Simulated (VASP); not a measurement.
# K2TaNbO6 in VASP: single point with HSE06

Aim: the single point of K2TaNbO6 with HSE06.

All numbers are computed with VASP 6.6.1; they aren't measurements. Logs are shortened: lines on timing, memory, paths and dates and some standing lists are left out, and cuts for length are marked.

### Step 1. The cell of the first run

The typed cell holds 40 atoms: a = 7.987 Å, b = 7.987 Å, c = 7.987 Å, α = 90.00°, β = 90.00°, γ = 90.00°.

### Step 2. Single point, HSE06

Input file POSCAR:

```
K2TaNbO6
1.0
    7.9867430000      0.0000000000      0.0000000000
    0.0000000000      7.9867430000      0.0000000000
    0.0000000000      0.0000000000      7.9867430000
K Nb Ta O
8 4 4 24
Direct
    0.9976140000      0.9979120000      0.9988530000
    0.9978590000      0.9977390000      0.4981710000
    0.9980200000      0.4979130000      0.9984530000
    0.9980860000      0.4984550000      0.4986820000
    0.4978540000      0.9984520000      0.9989190000
    0.4979830000      0.9982880000      0.4984190000
    0.4973400000      0.4977460000      0.9986970000
    0.4975800000      0.4982870000      0.4988200000
    0.2445490000      0.2415950000      0.2417910000
    0.2439410000      0.2444740000      0.7417780000
    0.2409720000      0.7415910000      0.2453700000
    0.7409520000      0.7444630000      0.2447640000
    0.2478020000      0.7448290000      0.7456780000
    0.7448540000      0.2448190000      0.2486200000
    0.7442380000      0.2477900000      0.7485970000
    0.7477790000      0.7477890000      0.7450610000
    0.2529530000      0.2537770000      0.0046490000
    0.2529410000      0.2537310000      0.5046990000
    0.2528020000      0.7536720000      0.0041000000
    0.2528200000      0.7536940000      0.5040980000
    0.7528610000      0.2526420000      0.0031820000
    0.7528670000      0.2526520000      0.5032080000
    0.7527770000      0.7526080000      0.0036040000
    0.7528150000      0.7525670000      0.5036080000
    0.0032530000      0.2536840000      0.2536430000
    0.0027660000      0.2526140000      0.7536260000
    0.0038120000      0.7537690000      0.2537990000
    0.0023400000      0.7526420000      0.7537010000
    0.5032600000      0.2536840000      0.2536640000
    0.5027740000      0.2525690000      0.7536580000
    0.5038470000      0.7537380000      0.2537880000
    0.5023750000      0.7526520000      0.7537040000
    0.2535060000      0.0043590000      0.2542520000
    0.2522560000      0.0033240000      0.7542230000
    0.2534140000      0.5043460000      0.2543620000
    0.2522570000      0.5033440000      0.7541880000
    0.7533420000      0.0033360000      0.2530880000
    0.7522940000      0.0024140000      0.7531320000
    0.7533570000      0.5033220000      0.2530910000
    0.7522990000      0.5024110000      0.7531290000
```

Input file INCAR.step1:

```
ALGO     = Normal         # electronic algorithm
EDIFF    = 1E-5           # SCF threshold, eV
ENCUT    = 520            # plane-wave cutoff, eV
GGA      = PE             # functional
GGA_COMPAT= F            
ISIF     = 2              # what is computed and relaxed
ISMEAR   = -1             # smearing method
LASPH    = T              # aspherical terms in the spheres
LCHARG   = F              # write CHGCAR
LREAL    = Auto         
LWAVE    = T              # write WAVECAR
NBANDS   = 182            # bands
NELM     = 120            # most SCF steps
PREC     = Accurate       # precision mode
SIGMA    = 0.05           # smearing width, eV
```

Input file INCAR.step2:

```
ALGO     = Normal         # electronic algorithm
EDIFF    = 1E-6           # SCF threshold, eV
ENCUT    = 520            # plane-wave cutoff, eV
GGA      = PE             # functional
GGA_COMPAT= F            
HFSCREEN = 0.2079         # screening, 1/A
ISIF     = 2              # what is computed and relaxed
ISMEAR   = -1             # smearing method
ISTART   = 1            
LASPH    = T              # aspherical terms in the spheres
LCHARG   = F              # write CHGCAR
LHFCALC  = T              # exact exchange
LREAL    = Auto         
LWAVE    = F              # write WAVECAR
NBANDS   = 182            # bands
NELM     = 120            # most SCF steps
PREC     = Accurate       # precision mode
PRECFOCK = Fast         
SIGMA    = 0.05           # smearing width, eV
```

Input file KPOINTS:

```
k-points
0
Gamma
  1 1 1
```

Potentials or basis: VASP PAW PBE potentials, release 64 (K_sv, Nb_sv, Ta_pv, O).

Started as:

```bash
$ cat potpaw_PBE.64/K_sv/POTCAR potpaw_PBE.64/Nb_sv/POTCAR potpaw_PBE.64/Ta_pv/POTCAR potpaw_PBE.64/O/POTCAR > POTCAR
$ cp INCAR.step1 INCAR
$ mpirun -np 1 vasp_gam > vasp.out
$ cp INCAR.step2 INCAR
$ mpirun -np 1 vasp_gam > vasp.out
```

OUTCAR:

```text
EDIFF = 1E-6
   ENCUT = 520
   GGA = PE
   HFSCREEN = 0.2079
   ISIF = 2
   ISMEAR = -1
   ISTART = 1
   LASPH = T
   LHFCALC = T
   LREAL = Auto
   NELM = 120
   PREC = Accurate
   PRECFOCK = Fast

 ion  position               nearest neighbor table
   1  0.998  0.998  0.999-  23 2.77  28 2.77  38 2.77  37 2.82  27 2.82  34 2.82  19 2.82  21 2.82
                            26 2.82  25 2.88  17 2.89  33 2.89   9 3.38  14 3.46  15 3.47  16 3.48
   2  0.998  0.998  0.498-  27 2.76  37 2.77  24 2.77  20 2.82  33 2.82  22 2.82  38 2.83  25 2.83
                            28 2.83  26 2.88  34 2.88  18 2.89  10 3.40  16 3.44  14 3.46  13 3.46
   3  0.998  0.498  0.998-  26 2.77  21 2.77  40 2.77  36 2.82  17 2.82  39 2.82  25 2.82  28 2.82
                            23 2.82  19 2.88  27 2.89  35 2.89  11 3.38  13 3.46  16 3.47  15 3.48
   4  0.998  0.498  0.499-  25 2.77  39 2.77  22 2.77  24 2.82  18 2.82  35 2.82  40 2.83  27 2.83
                            26 2.83  28 2.88  36 2.88  20 2.88  11 3.41  10 3.43  13 3.43  16 3.44
   5  0.498  0.998  0.999-  19 2.77  34 2.77  32 2.77  30 2.82  31 2.82  33 2.82  38 2.83  17 2.83
                            23 2.83  21 2.88  37 2.88  29 2.88   9 3.41  12 3.43  14 3.43  15 3.44
   6  0.498  0.998  0.498-  33 2.76  31 2.76  20 2.77  29 2.83  18 2.83  24 2.83  37 2.83  32 2.83
                            34 2.83  38 2.87  22 2.88  30 2.88  14 3.43  10 3.43  15 3.44  16 3.44
   7  0.497  0.498  0.999-  17 2.76  36 2.77  30 2.77  29 2.82  35 2.82  32 2.82  19 2.83  40 2.83
                            21 2.83  23 2.88  39 2.88  31 2.89  12 3.40  15 3.44  13 3.46  14 3.46
   8  0.498  0.498  0.499-  35 2.76  18 2.76  29 2.77  20 2.83  31 2.83  30 2.83  36 2.83  22 2.83
                            39 2.83  40 2.87  32 2.88  24 2.88  13 3.43  12 3.43  16 3.44  15 3.44
   9  0.245  0.242  0.242-  17 1.90  33 1.90  25 1.93  29 2.07  35 2.10  18 2.10   1 3.38   5 3.41
[... 37 lines left out ...]
  39  0.753  0.503  0.253-  12 1.93  14 2.07   4 2.77   3 2.82   8 2.83   7 2.88
  40  0.752  0.502  0.753-  16 1.96  15 2.03   3 2.77   4 2.83   7 2.83   8 2.87

  LATTYP: Found a simple cubic cell.
 ALAT       =     7.9867430000

  Lattice vectors:

 A1 = (   7.9867430000,   0.0000000000,   0.0000000000)
 A2 = (   0.0000000000,   7.9867430000,   0.0000000000)
 A3 = (   0.0000000000,   0.0000000000,   7.9867430000)

Analysis of symmetry for initial positions (statically):
=====================================================================
 Subroutine PRICEL returns:
 Original cell was already a primitive cell.

 Routine SETGRP: Setting up the symmetry group for a
 simple cubic supercell.

 Subroutine GETGRP returns: Found  1 space group operations
 (whereof  1 operations were pure point group operations)
 out of a pool of 48 trial point group operations.

The static configuration has the point symmetry C_1 .

Analysis of symmetry for dynamics (positions and initial velocities):
=====================================================================
 Subroutine PRICEL returns:
 Original cell was already a primitive cell.

 Routine SETGRP: Setting up the symmetry group for a
 simple cubic supercell.

 Subroutine GETGRP returns: Found  1 space group operations
 (whereof  1 operations were pure point group operations)
 out of a pool of 48 trial point group operations.

The dynamic configuration has the point symmetry C_1 .

 Subroutine INISYM returns: Found  1 space group operations
 (whereof  1 operations are pure point group operations),
 and found     1 'primitive' translations

----------------------------------------------------------------------------------------

                                     Primitive cell

  volume of cell :     509.4589

  direct lattice vectors                    reciprocal lattice vectors
     7.986743000  0.000000000  0.000000000     0.125207484  0.000000000  0.000000000
     0.000000000  7.986743000  0.000000000     0.000000000  0.125207484  0.000000000
     0.000000000  0.000000000  7.986743000     0.000000000  0.000000000  0.125207484

  length of vectors
     7.986743000  7.986743000  7.986743000     0.125207484  0.125207484  0.125207484

[... 104 lines left out ...]
     0.000000000  0.000000000  0.000000000

 Subroutine IBZKPT returns following result:
 ===========================================

 Found      1 irreducible k-points:

 Following reciprocal coordinates:
            Coordinates               Weight
  0.000000  0.000000  0.000000      1.000000
   k-points           NKPTS =      1   k-points in BZ     NKDIM =      1   number of bands    NBANDS=    182
   number of dos      NEDOS =    301   number of ions     NIONS =     40
   total plane-waves  NPLWV = 216000
   dimension x,y,z NGX =    60 NGY =   60 NGZ =   60
   dimension x,y,z NGXF=   120 NGYF=  120 NGZF=  120
   ions per type =               8   4   4  24
   NGX,Y,Z   is equivalent  to a cutoff of  12.49, 12.49, 12.49 a.u.
   NGXF,Y,Z  is equivalent  to a cutoff of  24.98, 24.98, 24.98 a.u.
 SYSTEM =  unknown system
   PREC   = accura    normal or accurate (medium, high low for compatibility)
   ISTART =      1    job   : 0-new  1-cont  2-samecut
   ICHARG =      0    charge: 1-file 2-atom 10-const
   ISPIN  =      1    spin polarized calculation?
   LNONCOLLINEAR =      F non collinear calculations
   LSORBIT =      F    spin-orbit coupling
   LASPH  =      T    aspherical Exc in radial PAW
   ENCUT  =  520.0 eV  38.22 Ry    6.18 a.u.  14.85 14.85 14.85*2*pi/ulx,y,z
   NELM   =    120;   NELMIN=  2; NELMDL=  0     # of ELM steps
   EDIFF  = 0.1E-05   stopping-criterion for ELM
   LREAL  =      T    real-space projection
   EDIFFG = 0.1E-04   stopping-criterion for IOM
   NSW    =      0    number of steps for IOM
   IBRION =     -1    ionic relax: 0-MD 1-quasi-New 2-CG
   NFREE  =      0    steps in history (QN), initial steepest desc. (CG)
   ISIF   =      2    stress and relaxation
   ISYM   =      3    0-nonsym 1-usesym 2-fastsym
   POTIM  = 0.5000    time-step for ionic-motion
   TEBEG  =    0.0;   TEEND  =   0.0 temperature during run
   PSTRESS=    0.0 pullay stress
   NELECT =     312.0000    total number of electrons
   NUPDOWN=      -1.0000    fix difference up-down
   EMIN   =  10.00;   EMAX   =-10.00  energy-range for DOS
   EFERMI =   0.00;   METHOD = LEGACY
   ISMEAR =    -1;   SIGMA  =   0.05  broadening in eV -4-tet -1-fermi 0-gaus
   EFERMI_NEDOS =   21; number of points for ismear=-14 and -15
   IALGO  =     38    algorithm
   IMIX   =      1    mixing-type and parameters
     AMIX     =   0.40;   BMIX     =  1.00
     AMIX_MAG =   1.60;   BMIX_MAG =  1.00
  volume/ion in A,a.u.               =      12.74        85.95
  Fermi-wavevector in a.u.,A,eV,Ry     =   1.390241  2.627174 26.296920  1.932769
  Thomas-Fermi vector in A             =   2.514195
   LORBIT       =      0    0 simple, 1 ext, 2 COOP (PROOUT), +10 PAW based schemes
   GGA     = PE    functional components
   LHFCALC =     T    Hartree Fock is set to
   PRECFOCK=fast      Normal, Fast or Accurate (Low or Medium for compatibility)
   ENCUT4O =  -1.0   cutoff for four orbital integrals eV
   NKREDX  =     1    reduce k-point grid by
   NKREDY  =     1    reduce k-point grid by
   NKREDZ  =     1    reduce k-point grid by
   AEXX    =    0.2500 exact exchange contribution
   HFSCREEN=    0.2079 screening length (either q_TF or 0.3 A-1)
   HFSCREENC=   0.2079 screening length for correlation (either q_TF or 0.3 A-1)
   ENCUTFOCK=  -1.0 apply spherical cutoff to Coloumb kernel
   IVDW    =     0    specifies the selected vdW correction
   LEPSILON=     F    determine dielectric tensor
   LRPA    =     F    only Hartree local field effects (RPA)
 non-spin polarized calculation
  energy-cutoff  :      520.00
  volume of cell :      509.46
 maximum number of plane-waves:      6807
 NGX is ok and might be reduce to    60
  NGX = 30; NGY = 30; NGZ = 30

 number of electron     312.0000200 magnetization

 Free energy of the ion-electron system (eV)
  ---------------------------------------------------
  ext. energy  EPLUGINS =         0.00000000
  ---------------------------------------------------
  free energy    TOTEN  =      -380.88646105 eV

  energy without entropy =     -380.88646105  energy(sigma->0) =     -380.88646105

 E-fermi :   2.8570     XC(G=0):  -8.9069

 val. band max:        1.5522322448   @ k =   0.0000   0.0000   0.0000
 cond. band min:       4.8331165842   @ k =   0.0000   0.0000   0.0000
 fundamental gap:      3.2808843394
 Fermi energy:         2.8569943152

 k-point     1 :       0.0000    0.0000    0.0000
  band No.  band energies     occupation
      1     -57.0131      2.00000
      2     -57.0129      2.00000
      3     -56.9512      2.00000
      4     -56.9484      2.00000
      5     -34.8825      2.00000
      6     -34.8640      2.00000
[... 160 lines left out ...]
    167       7.5472      0.00000
    168       7.5561      0.00000
 [bands above 168 left out]

------------------------ aborting loop because EDIFF is reached ----------------------------------------

  FORCE on cell =-STRESS in cart. coord.  units (eV):
  Direction    XX          YY          ZZ          XY          YZ          ZX
  --------------------------------------------------------------------------------------
  -------------------------------------------------------------------------------------
  Total        3.0267391      3.0107527      3.0494152      0.6892610      0.7044319      0.6370308
  in kB        9.5186736      9.4683988      9.5899867      2.1676300      2.2153404      2.0033734
  external PRESSURE =       9.5256864 kB  Pullay stress =       0.0000000 kB

 VOLUME and BASIS-vectors are now :
 -----------------------------------------------------------------------------
  energy-cutoff  :      520.00
  volume of cell :      509.46
      direct lattice vectors                 reciprocal lattice vectors
     7.986743000  0.000000000  0.000000000     0.125207484  0.000000000  0.000000000
     0.000000000  7.986743000  0.000000000     0.000000000  0.125207484  0.000000000
     0.000000000  0.000000000  7.986743000     0.000000000  0.000000000  0.125207484

 POSITION                                       TOTAL-FORCE (eV/Angst)
 -----------------------------------------------------------------------------------
      7.96769      7.97007      7.97758        -0.020218     -0.012359     -0.017611
      7.96964      7.96868      3.97876        -0.022734     -0.012329     -0.004560
      7.97093      3.97670      7.97439        -0.022762     -0.014497     -0.017959
      7.97146      3.98103      3.98284        -0.022618     -0.013330     -0.004352
      3.97623      7.97438      7.97811        -0.010024     -0.015081     -0.017926
      3.97726      7.97307      3.98074        -0.007771     -0.014106     -0.002659
[... 32 lines left out ...]
      6.01687      4.01990      2.02137         0.589885      0.893889      0.388008
      6.00842      4.01263      6.01505         0.410270      0.471615      0.413458
 -----------------------------------------------------------------------------------
    total drift:                                0.001948      0.011293      0.042573

  FREE ENERGIE OF THE ION-ELECTRON SYSTEM (eV)
  ---------------------------------------------------
  free  energy   TOTEN  =      -380.8864610464 eV

  energy  without entropy=     -380.8864610464  energy(sigma->0) =     -380.88646105
```

Run time: 15 min. Hardware: 1 thread of Oxide Virtual Turin-like, shared host; peak memory 0.65 GiB.

What came out:

```yaml
Free_energy: -380.8865 eV
Pressure: 1.0 GPa
Largest_force: 3.387 eV/Å
Band_gap_on_the_k_mesh: 3.28 eV
```

Forces on the atoms (eV/Å):
```
K   -0.020 -0.012 -0.018
K   -0.023 -0.012 -0.005
K   -0.023 -0.014 -0.018
K   -0.023 -0.013 -0.004
K   -0.010 -0.015 -0.018
K   -0.008 -0.014 -0.003
K   -0.004 -0.011 -0.017
K   -0.006 -0.013 -0.005
Nb  -1.757 -2.079 -2.016
Nb  -1.640 -1.727 -2.092
Nb  -2.011 -2.080 -1.759
Nb  -2.089 -1.728 -1.644
Ta  -1.311 -1.631 -1.738
Ta  -1.735 -1.633 -1.314
Ta  -1.598 -1.247 -1.366
Ta  -1.361 -1.247 -1.600
O    0.462  0.548  0.976
O    0.458  0.544  0.998
O    0.492  0.583  0.870
O    0.481  0.578  0.568
O    0.522  0.409  0.475
O    0.520  0.406  0.490
O    0.506  0.397  0.891
O    0.497  0.392  0.563
O    0.873  0.583  0.492
O    0.891  0.397  0.507
O    0.976  0.549  0.462
O    0.476  0.411  0.523
O    0.570  0.579  0.483
O    0.562  0.392  0.498
O    0.999  0.545  0.458
O    0.491  0.408  0.522
O    0.535  0.961  0.538
O    0.386  0.891  0.589
O    0.539  0.964  0.534
O    0.382  0.551  0.586
O    0.587  0.553  0.384
O    0.413  0.471  0.411
O    0.590  0.894  0.388
O    0.410  0.472  0.413
```

Caveat: the k points lie up to 0.79 Å⁻¹ apart; the PAW data sets were made with another functional, which shifts forces and pressure a little; spin-orbit coupling is left out, which moves the levels of the heavy elements. A k mesh can miss the band edges.
